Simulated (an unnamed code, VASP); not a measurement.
# GaAs (honeycomb GaAs, 1 layer): VASP beside the unnamed code, part 2 of 2

Wanted: the spread between two codes on one cell, functional and k mesh. Of the first pair: The structure shown is the start of the unnamed-code relaxation below; VASP solves that cell, so the two are compared at the walk's first step.

VASP 6.6.1 and the unnamed code.

So far: Set-up; the unnamed code: relaxation, PBE; VASP: single point, PBE, start cell, pair 1.

## (3) VASP: single point, PBE, start cell, pair 1 (continued)

Level of this step: PBE; plane waves and PAW (As, Ga_d) (VASP).

Numbers of over 12 decimals in the logs are rounded to 6 here.

Parts of OUTCAR (step 3):

```text
ion  position               nearest neighbor table
   1  0.667  0.333  0.481-   2 2.41   2 2.41   2 2.41
   2  0.333  0.667  0.519-   1 2.41   1 2.41   1 2.41

  LATTYP: Found a hexagonal cell.
 ALAT       =     4.0500000000
 C/A-ratio  =     3.8469135802

 Subroutine GETGRP returns: Found  6 space group operations
 (whereof  6 operations were pure point group operations)

The static configuration has the point symmetry C_3v.

 Found     19 irreducible k-points:

   k-points           NKPTS =     19   k-points in BZ     NKDIM =     19   number of bands    NBANDS=     15

   dimension x,y,z NGX =    28 NGY =   28 NGZ =  108
   dimension x,y,z NGXF=    56 NGYF=   56 NGZF=  216

   ENCUT  =  400.0 eV  29.40 Ry    5.42 a.u.   6.60  6.60 25.41*2*pi/ulx,y,z

   NELECT =      18.0000    total number of electrons

 k-points in reciprocal lattice and weights: Automatic mesh
   0.00000000  0.00000000  0.00000000       0.007
   0.08333333 -0.00000000  0.00000000       0.042
   0.16666667 -0.00000000  0.00000000       0.042
   0.25000000 -0.00000000  0.00000000       0.042
   0.33333333 -0.00000000  0.00000000       0.042
   0.41666667 -0.00000000  0.00000000       0.042
   0.50000000 -0.00000000  0.00000000       0.021
   0.08333333  0.08333333  0.00000000       0.042
   0.16666667  0.08333333  0.00000000       0.083
[...]
0.33333333  0.25000000  0.00000000       0.083
   0.33333333  0.33333333  0.00000000       0.014

 dipolmoment           0.000000      0.000000     -0.059630 electrons x Angstroem

 average (electrostatic) potential at core
       1 -57.0784       2 -73.3663

 E-fermi :  -2.8660

 k-point     1 :       0.0000    0.0000    0.0000
  band No.  band energies     occupation
    ...
      5     -17.7534      2.00000
      6     -14.5147      2.00000
      7      -5.9023      2.00000
      8      -3.5711      2.00000
      9      -3.5711      2.00000
     10      -2.3560      0.00007
     11      -0.0275      0.00000
     12       1.5601      0.00000
     13       1.5601      0.00000
     14       1.7115      0.00000
    ...

 k-point     2 :       0.0833   -0.0000    0.0000
  band No.  band energies     occupation
    ...
      5     -17.7516      2.00000
      6     -14.4506      2.00000
      7      -5.9450      2.00000
      8      -4.3058      2.00000
      9      -3.7037      2.00000
     10      -1.6317      0.00000
     11       0.0495      0.00000
     12       1.4279      0.00000
     13       1.7922      0.00000
     14       1.8270      0.00000
    ...

 k-point     3 :       0.1667   -0.0000    0.0000
  band No.  band energies     occupation
    ...
      5     -17.7464      2.00000
      6     -14.2627      2.00000
      7      -6.3776      2.00000
      8      -4.9192      2.00000
      9      -4.0209      2.00000
     10      -0.9642      0.00000
     11       0.1693      0.00000
     12       1.5040      0.00000
     13       2.0107      0.00000
     14       2.1835      0.00000
    ...

  Total       -0.0926357     -0.0926357     -0.0550007      0.0000000      0.0000000      0.0000000
  in kB       -0.6706268     -0.6706268     -0.3981717      0.0000000      0.0000000      0.0000000
  external PRESSURE =      -0.5798084 kB  Pullay stress =       0.0000000 kB

  energy-cutoff  :      400.00
  volume of cell :      221.31
      direct lattice vectors                 reciprocal lattice vectors
     4.050000000  0.000000000  0.000000000     0.246913580  0.142555617  0.000000000
    -2.025000000  3.507403000  0.000000000     0.000000000  0.285111235  0.000000000
     0.000000000  0.000000000 15.580000000     0.000000000  0.000000000  0.064184852

 POSITION                                       TOTAL-FORCE (eV/Angst)
 -----------------------------------------------------------------------------------
      2.02500      1.16913      7.50000        -0.000000     -0.000000     -0.001505
      0.00000      2.33827      8.08000         0.000000      0.000000      0.001505
 -----------------------------------------------------------------------------------
    total drift:                                0.000004      0.000140     -0.000386

  FREE ENERGIE OF THE ION-ELECTRON SYSTEM (eV)
  ---------------------------------------------------
  free  energy   TOTEN  =        -7.4664523373 eV

  energy  without entropy=       -7.4664517049  energy(sigma->0) =       -7.46645202

 vacuum level on the upper side and lower side of the slab         1.372         2.132

 total charge
# of ion       s       p       d       tot
------------------------------------------
    1        1.235   1.526   0.024   2.786
    2        0.936   0.703   9.973  11.612
--------------------------------------------------
tot          2.172   2.229   9.998  14.398

[... 3 further parts left out ...]
```

## (4) Differences

Known differences besides the potentials themselves: the data sets hold 28 valence electrons in the unnamed code (on its default PAW (the set named soft_2) files) and 18 in VASP; the cutoff is 420 eV in the unnamed code and 400 eV in VASP. Total energies have different zeros and are not compared.

The largest component of a force difference here is 14 meV/Å. Where the cell holds vacuum, a pressure given here is an average over it and none of the material.

## (5) the unnamed code: relaxation, PBE

This run makes the geometry at which the two programs are then compared.

The structure compared here is the end of the unnamed-code relaxation.

This is the run of step 2 again, met here at its other cell.

## (6) VASP: single point, PBE, cell relaxed in part, pair 2

The same cell, functional, mesh and smearing now go to VASP, with its own data sets.

Contents of INCAR:

```
SYSTEM = GaAs
PREC = Accurate
ENCUT = 500
EDIFF = 1E-06
NELM = 120
ISMEAR = -1
SIGMA = 0.05
LREAL = .FALSE.
ALGO = Normal
GGA = PE
NBANDS = 15
LORBIT = 11
LWAVE = .FALSE.
LCHARG = .FALSE.
ISIF = 2
LDIPOL = .TRUE.
IDIPOL = 3
DIPOL = 0.5 0.5 0.5
LVHAR = .TRUE.
LASPH = .TRUE.
GGA_COMPAT = .FALSE.
EFERMI = MIDGAP
NELMDL = -8
```

Contents of POSCAR:

```
GaAs
1.0
    4.0464193140      0.0000000000      0.0000000000
   -2.0232096570      3.5043019203      0.0000000000
    0.0000000000      0.0000000000     15.5800000000
As Ga
1 1
Direct
    0.6666666667      0.3333333333      0.4813934663
    0.3333333334      0.6666666666      0.5186065337
```

Contents of KPOINTS:

```
Automatic mesh
0
Gamma
12 12 1
0 0 0
```

Potentials, in the order of the species: As and Ga_d (PBE family, release 64).

Launch:

```console
$ mpirun -np 1 vasp_std
```

The program printed:

```text
[... set-up lines as in an earlier step ...]
 entering main loop
       N       E                     dE             d eps       ncg     rms          rms(c)
DAV:   1     0.884119597449E+02    0.88412E+02   -0.73916E+03   570   0.937E+02
DAV:   2     0.819934819096E-01   -0.88330E+02   -0.84540E+02   753   0.199E+02
DAV:   3    -0.745446039362E+01   -0.75365E+01   -0.75004E+01   654   0.630E+01
DAV:   4    -0.778357255341E+01   -0.32911E+00   -0.32891E+00   859   0.135E+01
[...]
DAV:  22    -0.746748669604E+01   -0.14440E-05   -0.70713E-08   551   0.187E-03    0.404E-04
DAV:  23    -0.746748998372E+01   -0.32877E-05   -0.28187E-07   488   0.142E-03    0.135E-04
DAV:  24    -0.746749048530E+01   -0.50158E-06   -0.24873E-08   565   0.665E-04
   1 F= -.74674905E+01 E0= -.74674902E+01  d E =-.543279E-06
```

From OUTCAR (step 6):

```text
  Total        0.0195501      0.0195501      0.0027058     -0.0000000      0.0000000      0.0000000
  in kB        0.1417815      0.1417815      0.0196231     -0.0000000      0.0000000      0.0000000
  external PRESSURE =       0.1010620 kB  Pullay stress =       0.0000000 kB

 POSITION                                       TOTAL-FORCE (eV/Angst)
 -----------------------------------------------------------------------------------
      2.02321      1.16810      7.50011         0.000000      0.000000     -0.007196
      0.00000      2.33620      8.07989        -0.000000     -0.000000      0.007196
 -----------------------------------------------------------------------------------
    total drift:                                0.000000     -0.000001      0.000343

  FREE ENERGIE OF THE ION-ELECTRON SYSTEM (eV)
  ---------------------------------------------------
  free  energy   TOTEN  =        -7.4674904853 eV

  energy  without entropy=       -7.4674899420  energy(sigma->0) =       -7.46749021

[... 1 part as in an earlier step ...]

[... 2 further parts left out ...]
[key lines of the parts left out:]
E-fermi :  -2.8550
```

## (7) Comparison

What differs besides the data sets and the points named for the pairs above, as far as they apply: the data sets hold 28 valence electrons in the unnamed code (on its default PAW (the set named soft_2) files) and 18 in VASP; the cutoff is 420 eV in the unnamed code and 500 eV in VASP; the unnamed code's pressure holds a Pulay correction, VASP's none. Total energies have different zeros and are not compared.

Compared:

| quantity | unnamed code | VASP | difference |
| --- | --- | --- | --- |
| pressure (GPa) | -0.02 | 0.01 | -0.03 |
| gap on the k mesh (eV) | 1.103 | 1.092 | +0.012 |

The largest component of a force difference here is 14 meV/Å. A gap on the mesh is an upper bound, since the band edges may lie between its points. Where the cell holds vacuum, a pressure given here is an average over it and none of the material.

## (8) What came out

```
r.m.s. force difference (single point, PBE, start cell, pair 1)                   : 8.0 meV/Å
difference in gap on the k mesh (single point, PBE, cell relaxed in part, pair 2) : 0.012 eV
r.m.s. force difference (single point, PBE, cell relaxed in part, pair 2)         : 8.2 meV/Å
```

The r.m.s. force difference is 8.2 meV/Å (single point, PBE, cell relaxed in part, pair 2), within the 12 meV/Å picked in this series as the mark of a large difference. The data sets hold unlike numbers of valence electrons (28 in the unnamed code and 18 in VASP), so part of the differences may come from the potentials. How closely two codes agree says nothing of how well the functional describes the real material.

[Lines on the potential files, build, host, timing and source positions are cut from VASP's logs without a mark.]

[Logs are printed without paths, hosts, clocks, repeated set-up lines and the standing remarks that a program may print on its own settings, such as how far it seeks lower states.]

[Hosts, paths, dates, database ids (printed as entryN), source tags and the programs' standing remarks are cut or masked in the printed files.]

[VASP runs that did not converge can be left out without a line of their own.]
